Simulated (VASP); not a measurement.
These are PBE GGA, VASP's PBE PAW potentials (set 64) (plane waves; VASP) values and carry that method's errors.

Input for VASP

KPOINTS:
```
kpoints
0
G
12 12 12
0 0 0
```

File POSCAR:
```
WSi2
1
   -1.6145219636     1.5660863047     3.8164187458
    1.6145219636    -1.5660863047     3.8164187458
    1.6145219636     1.5660863047    -3.8164187458
Si W
2 1
Direct
  0.6655888877   0.6655888877   0.0000000000
  0.3344111123   0.3344111123   0.0000000000
  0.0000000000   0.0000000000   0.0000000000
```

**INCAR**
```
! general
SYSTEM =WSi2
PREC   =Accurate
ENCUT  =480
LREAL  =.FALSE.
LASPH  =.TRUE.

! electronic loop
EDIFF  =1E-7
NELM   =100
ALGO   =Normal
LMAXMIX=6

! smearing
ISMEAR =1
SIGMA  =0.1

! functional
GGA    =PE

! ions
IBRION =2
NSW    =30
ISIF   =2
EDIFFG =-0.01

! output
LWAVE  =.FALSE.
LCHARG =.FALSE.
```

POTCAR, in this order: Si W_sv (PBE.64 set). Program: vasp_std.

What will the output report for the number of irreducible k-points (NKPTS), number of bands (NBANDS), largest plane-wave count, number of space-group operations, FFT grid (NGX, NGY, NGZ)?

The number of irreducible k-points (NKPTS) is 280 and the number of bands (NBANDS) comes out as 15. The largest plane-wave count is 944. The number of space-group operations is 8 and the FFT grid (NGX, NGY, NGZ) comes out as 32 × 32 × 32.

The compound is WSi2 in the MoSi2 type structure. This cell was strained or had an atom moved on purpose. Symmetry was kept, so distortions that lower it aren't found.
